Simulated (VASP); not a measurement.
Level of theory: PBEsol GGA, VASP's PBE PAW potentials (set 64) (plane waves; VASP).

VASP ran on this input.

File POSCAR:
```
MoSe2
1
    3.2535320000     0.0000000000     0.0000000000
   -1.6267660000     2.8176420000     0.0000000000
    0.0000000000     0.0000000000    13.5939080000
Mo Se
2 4
Direct
  0.0000000000   0.0000000000   0.2500000000
  0.0000000000   0.0000000000   0.7500000000
  0.3333330000   0.6666670000   0.3689500000
  0.6666670000   0.3333330000   0.6310500000
  0.6666670000   0.3333330000   0.8689500000
  0.3333330000   0.6666670000   0.1310500000
```

**KPOINTS**
```
K-points
0
G
  2 2 2
0 0 0
```

### INCAR
```
ALGO = Normal
EDIFF = 1E-6
ENCUT = 240
GGA = PS
ISIF = 2
ISMEAR = 1
LASPH = .True.
LCHARG = .False.
LMAXMIX = 4
LREAL = .False.
LWAVE = .False.
NELM = 100
PREC = Accurate
SIGMA = 0.136
SYSTEM = MoSe2
```

POTCAR, in this order: Mo_sv Se (PBE.64 set). Program: vasp_std.

At this cut-off the stress carries a Pulay error, which pulls relaxed volumes low.

Q: Predict the energy per atom (σ→0), pressure.

A: 
| Quantity | Result |
|---|---|
| energy per atom (σ→0) | -6.863 eV/atom |
| pressure | 49.3 kbar |

File OSZICAR:
```
...
DAV:   8    -0.411758870247E+02    0.30476E+00   -0.13983E+00   345   0.604E+00    0.129E+00
DAV:   9    -0.411782733685E+02   -0.23863E-02   -0.80245E-02   279   0.130E+00    0.766E-01
DAV:  10    -0.411763095599E+02    0.19638E-02   -0.18036E-02   324   0.770E-01    0.968E-02
DAV:  11    -0.411763433529E+02   -0.33793E-04   -0.57805E-04   305   0.133E-01    0.348E-02
DAV:  12    -0.411763491200E+02   -0.57671E-05   -0.89505E-05   323   0.491E-02    0.281E-02
DAV:  13    -0.411763633415E+02   -0.14221E-04   -0.32624E-05   260   0.235E-02    0.513E-03
DAV:  14    -0.411763642187E+02   -0.87723E-06   -0.31057E-06   272   0.758E-03
   1 F= -.41176364E+02 E0= -.41176716E+02  d E =0.105608E-02
```

The structure comes from a computed database's MoSe2 entry, but its cell was scaled, so the pressure isn't that of the entry's own cell; how it stands against other phases isn't given here. The cell was not relaxed at this level. The k-mesh is coarse (spacing up to 1.11 per Å, 2π included), so the numbers may not be converged in it. The run is one of a series of settings (ENCUT = 240, GGA = PS, ISMEAR = 1, SIGMA = 0.136, KPOINTS 2×2×2 Γ-centred mesh, POTCAR Mo_sv Se (PBE.64 set) against the base run), some of them coarse on purpose.
